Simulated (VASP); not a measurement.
Computed with PBEsol GGA, VASP's PBE PAW potentials (set 64) (plane waves; VASP).

VASP ran on this input.

**INCAR**
```
SYSTEM = BN
PREC = Accurate
ENCUT = 620
EDIFF = 1E-6
NELM = 100
ALGO = Normal
LREAL = .FALSE.
LASPH = .TRUE.
ISMEAR = 0
SIGMA = 0.05
GGA = PS
LWAVE = .FALSE.
LCHARG = .FALSE.
IBRION = 2
ISIF = 3
NSW = 40
EDIFFG = -0.02
PSTRESS = 100
```

**POSCAR**
```
BN
1.0
  0.0000000000   1.7957252771   1.7957252771
  1.7957252771   0.0000000000   1.7957252771
  1.7957252771   1.7957252771   0.0000000000
B N
1 1
direct
  0.0000000000   0.0000000000   0.0000000000
  0.2500000000   0.2500000000   0.2500000000
```

KPOINTS:
```
Automatic
0
G
13 13 13
```

POTCAR, in this order: B N (PBE.64 set). Program: vasp_std.

### Question
What does the run give for the energy per atom (σ→0), volume per atom?

### Answer

```json
{
  "energy per atom (σ→0)": "-9.171 eV/atom",
  "volume_per_atom": "5.72 Å^3/atom"
}
```

### OSZICAR
```
...
       N       E                     dE             d eps       ncg     rms          rms(c)
DAV:   1    -0.183459121334E+02   -0.16411E-01   -0.10377E-01  1432   0.335E+00    0.416E-01
DAV:   2    -0.183428220880E+02    0.30900E-02   -0.13881E-02  1640   0.973E-01    0.114E-01
DAV:   3    -0.183426688081E+02    0.15328E-03   -0.40706E-04  1576   0.207E-01    0.447E-02
DAV:   4    -0.183426230504E+02    0.45758E-04   -0.61337E-05  1552   0.717E-02    0.127E-02
DAV:   5    -0.183426219777E+02    0.10728E-05   -0.19130E-06  1416   0.128E-02    0.757E-03
DAV:   6    -0.183426216545E+02    0.32317E-06   -0.97658E-08   672   0.497E-03
   3 F= -.17628443E+02 E0= -.17628443E+02  d E =-.219037E-02
```

The structure was generated: BN was put into the zinc blende type (F-43m), which need not be its known phase. This run relaxes it under an external pressure of 10 GPa. F and E0 in the last line of the OSZICAR therefore include the pV term (they are enthalpies), while the energy per atom in the answer leaves it out. Symmetry was kept, so distortions that lower it aren't found.
